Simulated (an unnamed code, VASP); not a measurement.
**Ga2AsP in two plane-wave programs**

One calculation is typed for both programs; each brings its own data sets. How far apart do they land? Of the first pair: The structure shown is the start of the unnamed-code relaxation below; VASP solves that cell, so the two are compared at the walk's first step.

Method: plane waves, with VASP 6.6.1 beside it; LDA, in the unnamed code.

## Step 1: The starting structure

The cell holds 16 atoms: 8 Ga, 4 As and 4 P. Its edges and angles: a = 3.890 Å, b = 3.890 Å, c = 22.432 Å, α = 90.0°, β = 90.0°, γ = 90.0°. It derives from GaAs and GaP. As first built, before any earlier steps moved the atoms or strained the cell (in the runner's words): kind superlattice; a GaAs; b GaP; planes_each 8; in_plane_lattice_ang 5.5013; series ['offset GaAs GaP', 5.5013, 'in-plane lattice (Å)']. The structure's axis is c.

## Step 2: unnamed code: relaxation, LDA

The unnamed code runs on its default PAW (the set named soft_2) files.

The two programs are compared at the cell with which this relaxation starts, whose forces are those of its first step.

The input, input.yaml:

```yaml
crystal:
  lattice:
    - [3.8900065353, 0.0, 0.0]
    - [0.0, 3.8900065353, 0.0]
    - [0.0, 0.0, 22.43192]
  atoms:
    - { symbol: Ga, position: [0.0, 0.0, 0.0] }
    - { symbol: As, position: [0.5, 0.0, 0.0648778615] }
    - { symbol: Ga, position: [0.5, 0.5, 0.1297557231] }
    - { symbol: As, position: [0.0, 0.5, 0.1946335846] }
    - { symbol: Ga, position: [0.0, 0.0, 0.2595114462] }
    - { symbol: As, position: [0.5, 0.0, 0.3243893077] }
    - { symbol: Ga, position: [0.5, 0.5, 0.3892671693] }
    - { symbol: As, position: [0.0, 0.5, 0.4541450308] }
    - { symbol: Ga, position: [0.0, 0.0, 0.5190228924] }
    - { symbol: P, position: [0.5, 0.0, 0.5791450308] }
    - { symbol: Ga, position: [0.5, 0.5, 0.6392671693] }
    - { symbol: P, position: [0.0, 0.5, 0.6993893077] }
    - { symbol: Ga, position: [0.0, 0.0, 0.7595114462] }
    - { symbol: P, position: [0.5, 0.0, 0.8196335846] }
    - { symbol: Ga, position: [0.5, 0.5, 0.8797557231] }
    - { symbol: P, position: [0.0, 0.5, 0.9398778615] }
kpoints:
  mp_grid: { grid: [6, 6, 2] }
scf:
  occupations: { method: fermi_dirac, width: 0.02 }
  n_extra_bands: 16
hamiltonian:
  xc: lda
  pseudopotentials: { kind: paw }
output:
  forces: true
relax:
  f_tol: 0.03
  max_steps: 40
  cell: { fix: [a, b, angles] }
```

Command:

```
> dft run input.yaml --threads 3 --pin off --max-ram 8192MiB --backend cpu --events-out ev --progress --plain --runs-dir out
```

Numbers of over 12 decimals in the logs are rounded to 6 here.

Output:

```text
scf.n_extra_bands = 16 over 92 filled bands (N_el = 184.0): the run solves 108 bands
Engine: dft, x86_64-unknown-linux-gnu
Pseudopotentials: kind: paw
Pseudopotential: Ga, paw, valence charge 13, recommended cutoff 420 eV (normal), Ga.paw
Pseudopotential: As, paw, valence charge 15, recommended cutoff 420 eV (normal), As.paw
Pseudopotential: P, paw, valence charge 5, recommended cutoff 420 eV (normal), P.paw
Functional definition: SPW92
  exchange = slater_x
  correlation = pw_c
Crystal: 16 atoms, lattice volume = 339.443 Å³
Basis set: ecut = 420 eV, 6691 PW (Γ)
Bands: 108, of which v1, the nominal top of the filled ones, is band 92 counted from 1 (91 counted from 0)
Symmetry: 8 space group operations
Space group: P-4m2 (ITA 115), of the structure as read, at distance tolerance 7.0e-5 Å
k-points: 20 of 72
Non-local potential: Ga, projectors of the file, l = 0: 2, l = 1: 2, l = 2: 3, l = 3: 1
Non-local potential: As, projectors of the file, l = 0: 2, l = 1: 2, l = 2: 3, l = 3: 1
Non-local potential: P, projectors of the file, l = 0: 2, l = 1: 2, l = 2: 2
PAW form: soft (Blöchl's): semilocal exchange-correlation on the pseudo side does not see the compensation charge
PAW frozen core: Ga, regenerated for the run's functional, and the local potential with it (the file was generated under x = pbe(κ = 0.804, μ = 0.219515), c = pbe(β = 0.066725))
PAW frozen core: As, regenerated for the run's functional, and the local potential with it (the file was generated under x = pbe(κ = 0.804, μ = 0.219515), c = pbe(β = 0.066725))
PAW frozen core: P, regenerated for the run's functional, and the local potential with it (the file was generated under x = pbe(κ = 0.804, μ = 0.219515), c = pbe(β = 0.066725))
PAW one-centre angular grid: Ga, 590 points (default); XC on 64 Gauss nodes
PAW one-centre angular grid: As, 590 points (default); XC on 64 Gauss nodes
PAW one-centre angular grid: P, 110 points (default); XC on 64 Gauss nodes
Initial density: superposition of atomic densities (neutral atoms: chi_scale 0, normalization atom), corrected by the library's trained network
Initial wavefunctions: pseudopotential atomic-orbital guess
Functional: x = slater, c = lda
SCF iter   1: F=—  HF=-51660.078098 eV  |F-HF|=—  |Δ(HF+E_count)|=         —  Δρ=5.77e-3  dr2=1.37e-1  ethr=1.77e-3  ⟨swp⟩=7.2  Hψ=8321  notcnv=0  defer=11
preconditioner: auto → Resta (q_TF=auto, 2.464 Å⁻¹)  ε∞=4.0  [insulator: Δε(μ)=0.845 eV  Ē_g=13.884 eV  σ=0.020 eV  W_gap=1.00  n_scr=96 (ndim 8)  ℏωp=24.2 eV  f_vac=0.041  D(μ)=0.00/eV (n_scr^D=0)  ε∞_Penn≈4.0]
SCF iter   2: F=—  HF=-51660.035183 eV  |F-HF|=—  |Δ(HF+E_count)|=   4.29e-2  Δρ=3.15e-3  dr2=3.01e-2  ethr=7.43e-5  ⟨swp⟩=2.5  Hψ=3029  notcnv=0  defer=174
SCF iter   3: F=—  HF=-51660.030436 eV  |F-HF|=—  |Δ(HF+E_count)|=   4.75e-3  Δρ=1.30e-3  dr2=7.98e-3  ethr=1.63e-5  ⟨swp⟩=3.0  Hψ=2931  notcnv=0  defer=174
SCF iter   4: F=—  HF=-51660.029534 eV  |F-HF|=—  |Δ(HF+E_count)|=   9.02e-4  Δρ=3.14e-4  dr2=3.71e-4  ethr=4.34e-6  ⟨swp⟩=3.0  Hψ=3131  notcnv=0  defer=174
SCF iter   5: F=—  HF=-51660.029517 eV  |F-HF|=—  |Δ(HF+E_count)|=   1.75e-5  Δρ=1.24e-4  dr2=5.11e-5  ethr=2.02e-7  ⟨swp⟩=2.1  Hψ=3838  notcnv=0  defer=174
SCF iter   6: F=—  HF=-51660.029466 eV  |F-HF|=—  |Δ(HF+E_count)|=   5.05e-5  Δρ=4.38e-5  dr2=8.55e-6  ethr=2.78e-8  ⟨swp⟩=2.1  Hψ=3979  notcnv=0  defer=174
SCF iter   7: F=—  HF=-51660.029466 eV  |F-HF|=—  |Δ(HF+E_count)|=   9.84e-8  Δρ=1.56e-5  dr2=1.19e-6  ethr=4.64e-9  ⟨swp⟩=2.0  Hψ=3382  notcnv=0  defer=174
SCF iter   8: F=-51660.029466 eV  HF=-51660.029466 eV  |F-HF|=4.99e-9  |Δ(HF+E_count)|=   3.64e-7  Δρ=4.91e-6  dr2=8.07e-8  ethr=5.43e-11  ⟨swp⟩=3.9  Hψ=10044  notcnv=0
SCF 1 converged in 8 iterations: F = -51660.029466 eV  dr2 = 8.07e-8
  greatest PAW one-centre occupation: 0.999 electrons in one spin orbital (limit 2), on the As atom at site 5 (counted from 0), in its partial waves of l = 2
relax step   1: F+E_penalty+E_count = -51660.02946574 eV  Δ(F+E_penalty+E_count) = +0.000e0 eV  max|allowed force component| = 4.961e-2 eV/Å  Δτ_max = 0.0000 Å  P = -1.718 GPa  Ω = 339.443 Å³  fix = [a, b, alpha, beta, gamma]  reactions: a -1.183, b -1.183 GPa  (8 SCF iters, dr2 threshold 1.00e-7 eV, accepted)
[...]
relax step   2: F+E_penalty+E_count = -51660.09607480 eV  Δ(F+E_penalty+E_count) = -6.661e-2 eV  max|allowed force component| = 3.544e-2 eV/Å  Δτ_max = 0.0198 Å  P = -0.043 GPa  Ω = 332.252 Å³  energy of the carried Pulay correction = +1.675e-3 eV  fix = [a, b, alpha, beta, gamma]  reactions: a -0.035, b -0.035 GPa  (6 SCF iters, dr2 threshold 1.60e-6 eV, accepted)
[...]
relax step   3: F+E_penalty+E_count = -51660.09646542 eV  Δ(F+E_penalty+E_count) = -3.906e-4 eV  max|allowed force component| = 2.715e-3 eV/Å  Δτ_max = 0.0098 Å  P = -0.000 GPa  Ω = 332.071 Å³  energy of the carried Pulay correction = +1.718e-3 eV  fix = [a, b, alpha, beta, gamma]  reactions: a -0.002, b -0.002 GPa  (6 SCF iters, dr2 threshold 7.85e-8 eV, accepted)
[...]
relax step   4: F+E_penalty+E_count = -51660.09490186 eV  Δ(F+E_penalty+E_count) = +1.564e-3 eV  max|allowed force component| = 2.710e-3 eV/Å  Δτ_max = 0.0000 Å  P = -0.002 GPa  Ω = 332.071 Å³  fix = [a, b, alpha, beta, gamma]  reactions: a -0.003, b -0.003 GPa  stress off target by 8.18e-4 GPa on what of the cell is left free  SCF on the basis re-selected at this cell (its energy is not comparable with the rows above)  (6 SCF iters)
basis re-selected at this cell: Δ(F+E_penalty+E_count) = +1.564e-3 eV, ΔP = -0.002 GPa vs the last step (what re-selecting the basis moved, of the pressure what is left beyond the Pulay correction that the steps carried, after the strain that the cell walked since its last selection, with what the two solves' SCF thresholds leave and, on support functions, any second-order correction that the steps lacked; it is no m [...]
SCF converged after 6 iterations
Free energy (F): -51660.094902 eV
Harris-Foulkes:  -51660.094902 eV  (|F-HF|=4.37e-11)
Internal energy: -51660.094902 eV  (E = F + TS)
E sigma→0 (E₀):  -51660.094902 eV
Fermi energy:    8.399417 eV
--- Per-component energies (eV) ---
  E_band       = -1498.432137
  E_kinetic    = 1634.427597
  E_local      = -30680.264481  (includes V_loc(G=0)·N_el)
  E_nonlocal   = 893.876371
  E_hartree    = 15063.806707
  E_xc         = -1115.791568
  E_vxc        = -1036.882166  (∫ρ·V_xc dr)
  E_paw        = -24478.100050  (= ΣΔE_a)
  E_vpaw       = -2437.202264  (= ΣTr[D̂ρ^β])
  E_aug_tail   = -0.000937  (compensation charges beyond the density's cutoff)
  E_ewald      = -13000.646706
  E_core_change = 22.598165  (= ΣΔE_core)
  E_smearing   = -0.000000  (= −TS)
  E_closure    = -0.000000  (closes the sum)
  Σ components = -51660.094902   (vs F -51660.094902, Δ=0.00e0)
--- Forces (eV/Å), atoms counted from 1 ---
  atom   1  Ga     0.00000000    -0.00000000     0.00097665
  atom   2  As    -0.00000000     0.00000000     0.00241816
  atom   3  Ga     0.00000000    -0.00000000    -0.00087949
  atom   4  As    -0.00000000     0.00000000    -0.00044067
  atom   5  Ga     0.00000000    -0.00000000     0.00000000
  atom   6  As    -0.00000000     0.00000000     0.00044067
  atom   7  Ga     0.00000000    -0.00000000     0.00087949
  atom   8  As    -0.00000000     0.00000000    -0.00241816
  atom   9  Ga     0.00000000    -0.00000000    -0.00097665
  atom  10  P     -0.00000000     0.00000000    -0.00271026
  atom  11  Ga     0.00000000    -0.00000000     0.00082930
  atom  12  P     -0.00000000     0.00000000    -0.00000328
  atom  13  Ga     0.00000000    -0.00000000     0.00000000
  atom  14  P     -0.00000000     0.00000000     0.00000328
  atom  15  Ga     0.00000000    -0.00000000    -0.00082930
  atom  16  P     -0.00000000     0.00000000     0.00271026
  max |Σ_I F_I| component: 2.55e-16 eV/Å
--- Stress (GPa, compression-positive) ---
       -0.002807       0.000000      -0.000000
        0.000000      -0.002807       0.000000
       -0.000000       0.000000      -0.000818
  P = ⅓ Tr σ = -0.0021 GPa (-0.021 kbar)
--- Relaxed structure (3 steps of the walk, 3 accepted, 1 SCFs on fresh bases) ---
  F+E_penalty+E_count = -51660.09490186 eV   max|allowed force component| = 2.710e-3 eV/Å   (the final SCF, on the basis selected at the relaxed cell)
  cell:  # Å, volume = 332.0713 Å³
    - [3.8900065353, 0.0, 0]
    - [0.0, 3.8900065353, 0.0]
    - [0, 0.0, 21.944755]
  atoms:
    - { symbol: Ga, position: [0, 0.0, 0.000446494] }
    - { symbol: As, position: [0.5, 0.0, 0.065232] }
    - { symbol: Ga, position: [0.5, 0.5, 0.129931] }
    - { symbol: As, position: [0, 0.5, 0.194723] }
    - { symbol: Ga, position: [0, 0.0, 0.259511446175] }
    - { symbol: As, position: [0.5, 0.0, 0.324300] }
    - { symbol: Ga, position: [0.5, 0.5, 0.389092] }
    - { symbol: As, position: [0, 0.5, 0.453791] }
    - { symbol: Ga, position: [0, 0.0, 0.518576] }
    - { symbol: P, position: [0.5, 0.0, 0.578799] }
    - { symbol: Ga, position: [0.5, 0.5, 0.639093] }
    - { symbol: P, position: [0, 0.5, 0.699299] }
    - { symbol: Ga, position: [0, 0.0, 0.759511446175] }
    - { symbol: P, position: [0.5, 0.0, 0.819724] }
    - { symbol: Ga, position: [0.5, 0.5, 0.879930] }
    - { symbol: P, position: [0, 0.5, 0.940224] }
```

Elapsed: 83 s, on 3 threads of Intel Xeon at 2.80GHz (Skylake/Cascade Lake), shared host; peak memory 1.2 GiB.

Reading the cycles: dr2 is the Hartree energy of the density residual (eV), the measure of convergence; HF is the Harris–Foulkes estimate of the energy, which meets the free energy F at convergence.

(Continued in part 2 of 2.)

[Lines on the potential files, build, host, timing and source positions are cut from VASP's logs without a mark.]

[Logs are printed without paths, hosts, clocks, repeated set-up lines and the standing remarks that a program may print on its own settings, such as how far it seeks lower states.]

[Hosts, paths, dates, database ids (printed as entryN), source tags and the programs' standing remarks are cut or masked in the printed files.]

[VASP runs that did not converge can be left out without a line of their own.]
